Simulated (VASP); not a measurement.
Input:

```
CELL_PARAMETERS angstrom
     -5.05024     5.05024     2.53723
      5.05024    -5.05024     2.53723
      5.05024     5.05024    -2.53723
ATOMIC_POSITIONS crystal
  Ti 0.67962 0.86903 0.97458
  Ti 0.13097 0.10554 0.81058
  Ti 0.89446 0.70504 0.02542
  Ti 0.29496 0.32038 0.18942
  Ti 0.99213 0.37632 0.32977
  Ti 0.62368 0.95345 0.61580
  Ti 0.04655 0.66236 0.67023
  Ti 0.33764 0.00787 0.38420
  Ti 0.02198 0.42422 0.96818
  Ti 0.57578 0.54396 0.59776
  Ti 0.45604 0.05380 0.03182
  Ti 0.94620 0.97802 0.40224
  Ge 0.48893 0.81529 0.25415
  Ge 0.18471 0.43886 0.67364
  Ge 0.56114 0.23478 0.74585
  Ge 0.76522 0.51107 0.32636
```

Calculation: PBEsol GGA, VASP's PBE PAW potentials (set 64) (plane waves; VASP 6.6.1). Numerical set-up: LREAL = Auto, 400 eV cut-off, 8×8×8 Γ-centred mesh, tetrahedra with Blöchl corrections, potentials Ti_sv Ge_d, 120 bands for 200 electrons, no spin polarisation.

### Question
Tabulate the total density of states (states/eV per cell) against energy (eV; zero at the valence-band maximum or, without a gap, the Fermi level).

### Answer

| E (eV) | DOS (states/eV) |
|---|---|
| -10.00 | 0.10 |
| -9.80 | 1.05 |
| -9.61 | 2.28 |
| -9.51 | 2.40 |
| -9.32 | 2.17 |
| -9.13 | 2.82 |
| -8.94 | 5.34 |
| -8.84 | 4.96 |
| -8.65 | 9.36 |
| -8.45 | 8.78 |
| -8.26 | 3.72 |
| -8.16 | 0.00 |
| -7.97 | 0.00 |
| -7.78 | 0.00 |
| -7.58 | 0.00 |
| -7.49 | 0.00 |
| -7.30 | 0.00 |
| -7.10 | 0.00 |
| -6.91 | 0.00 |
| -6.81 | 0.00 |
| -6.62 | 0.00 |
| -6.43 | 0.00 |
| -6.24 | 0.00 |
| -6.14 | 0.00 |
| -5.95 | 0.00 |
| -5.75 | 0.00 |
| -5.56 | 0.00 |
| -5.37 | 0.00 |
| -5.27 | 0.00 |
| -5.08 | 0.00 |
| -4.88 | 0.07 |
| -4.69 | 2.32 |
| -4.59 | 2.48 |
| -4.40 | 4.85 |
| -4.21 | 10.2 |
| -4.02 | 9.10 |
| -3.92 | 7.79 |
| -3.73 | 4.55 |
| -3.53 | 4.52 |
| -3.34 | 7.04 |
| -3.24 | 8.16 |
| -3.05 | 8.17 |
| -2.86 | 9.52 |
| -2.67 | 9.39 |
| -2.57 | 7.09 |
| -2.38 | 7.45 |
| -2.18 | 16.4 |
| -1.99 | 8.93 |
| -1.89 | 9.12 |
| -1.70 | 5.61 |
| -1.51 | 8.89 |
| -1.31 | 11.7 |
| -1.22 | 13.5 |
| -1.02 | 13.4 |
| -0.83 | 27.4 |
| -0.64 | 25.6 |
| -0.45 | 31.4 |
| -0.35 | 28.5 |
| -0.16 | 17.5 |
| 0.04 | 19.2 |
| 0.23 | 10.6 |
| 0.33 | 11.7 |
| 0.52 | 13.5 |
| 0.71 | 14.1 |
| 0.90 | 16.2 |
| 1.00 | 15.6 |
| 1.19 | 16.1 |
| 1.39 | 19.8 |
| 1.58 | 23.3 |
| 1.68 | 22.1 |
The table stops where the computed bands begin to run out; its last rows may already miss some states, and the empty states go on above it.

Within 2 eV below the Fermi level the largest weight inside VASP's projection spheres is Ti d.

The structure comes from a computed database's Ti3Ge entry (I-4); how it stands against other phases isn't given here. It was relaxed first.
